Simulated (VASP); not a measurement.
Computed with PBE GGA, VASP's PBE PAW potentials (set 64) (plane waves; VASP).

VASP ran on this input.

File POSCAR:
```
MgSe
1
    4.2214700000     0.0000000000     0.0000000000
   -2.1107350000     3.6559000000     0.0000000000
    0.0000000000     0.0000000000     6.8167200000
Mg Se
2 2
Direct
  0.6666670000   0.3333330000   0.4983100000
  0.3333330000   0.6666670000   0.9983100000
  0.6666670000   0.3333330000   0.8766900000
  0.3333330000   0.6666670000   0.3766900000
```

INCAR:
```
ALGO = Normal
EDIFF = 1E-6
ENCUT = 400
GGA = PE
ISIF = 2
ISMEAR = 0
LASPH = .TRUE.
LCHARG = .FALSE.
LMAXMIX = 4
LREAL = .FALSE.
LWAVE = .FALSE.
NELM = 100
PREC = Accurate
SIGMA = 0.05
SYSTEM = MgSe
```

KPOINTS:
```
K-points
0
Gamma
  6 6 3
```

POTCAR, in this order: Mg Se (PBE.64 set). Program: vasp_std.

What VASP printed:

**OSZICAR**
```
       N       E                     dE             d eps       ncg     rms          rms(c)
DAV:   1     0.586438252508E+02    0.58644E+02   -0.51096E+03   336   0.856E+02
DAV:   2    -0.106617709348E+02   -0.69306E+02   -0.63657E+02   496   0.145E+02
DAV:   3    -0.156839740632E+02   -0.50222E+01   -0.50040E+01   424   0.442E+01
DAV:   4    -0.157429443859E+02   -0.58970E-01   -0.58952E-01   392   0.587E+00
DAV:   5    -0.157436425465E+02   -0.69816E-03   -0.69813E-03   428   0.652E-01    0.424E+00
DAV:   6    -0.151065588605E+02    0.63708E+00   -0.11546E+00   340   0.531E+00    0.267E+00
DAV:   7    -0.150380767325E+02    0.68482E-01   -0.41434E-01   408   0.329E+00    0.136E+00
DAV:   8    -0.150494726574E+02   -0.11396E-01   -0.16361E-02   360   0.957E-01    0.250E-01
DAV:   9    -0.150494898539E+02   -0.17197E-04   -0.19566E-04   432   0.107E-01    0.165E-01
DAV:  10    -0.150501590770E+02   -0.66922E-03   -0.15685E-03   352   0.241E-01    0.897E-02
DAV:  11    -0.150501048380E+02    0.54239E-04   -0.12262E-04   424   0.577E-02    0.295E-02
DAV:  12    -0.150501078256E+02   -0.29876E-05   -0.33295E-05   364   0.317E-02    0.743E-03
DAV:  13    -0.150501082784E+02   -0.45279E-06   -0.13767E-06   364   0.748E-03
   1 F= -.15050108E+02 E0= -.15050108E+02  d E =-.850153E-16
```

OUTCAR:
```
------------------------ aborting loop because EDIFF is reached ----------------------------------------
  FORCE on cell =-STRESS in cart. coord.  units (eV):
  Direction    XX          YY          ZZ          XY          YZ          ZX
  --------------------------------------------------------------------------------------
  Total        0.7074256      0.7074255      0.6912301      0.0000000      0.0000000      0.0000000
  in kB       10.7735264     10.7735249     10.5268824      0.0000000      0.0000000      0.0000000
  external PRESSURE =      10.6913112 kB  Pullay stress =       0.0000000 kB
  volume of cell :      105.20
      direct lattice vectors                 reciprocal lattice vectors
     4.221470000  0.000000000  0.000000000     0.236884308  0.136765229  0.000000000
    -2.110735000  3.655900000  0.000000000     0.000000000  0.273530458  0.000000000
     0.000000000  0.000000000  6.816720000     0.000000000  0.000000000  0.146698119
 POSITION                                       TOTAL-FORCE (eV/Angst)
 -----------------------------------------------------------------------------------
      2.11074      1.21863      3.39684        -0.000000      0.000000     -0.009945
     -0.00000      2.43727      6.80520        -0.000000      0.000000     -0.009945
      2.11074      1.21863      5.97615         0.000000     -0.000000      0.009945
     -0.00000      2.43727      2.56779         0.000000      0.000000      0.009945
 -----------------------------------------------------------------------------------
    total drift:                               -0.000749      0.000432      0.000063
  FREE ENERGIE OF THE ION-ELECTRON SYSTEM (eV)
  ---------------------------------------------------
  free  energy   TOTEN  =       -15.0501082784 eV

  energy  without entropy=      -15.0501082784  energy(sigma->0) =      -15.05010828
```
(Selected blocks of OUTCAR.)

The structure comes from a computed database's MgSe entry (P6_3mc); how it stands against other phases isn't given here. The cell was not relaxed at this level.
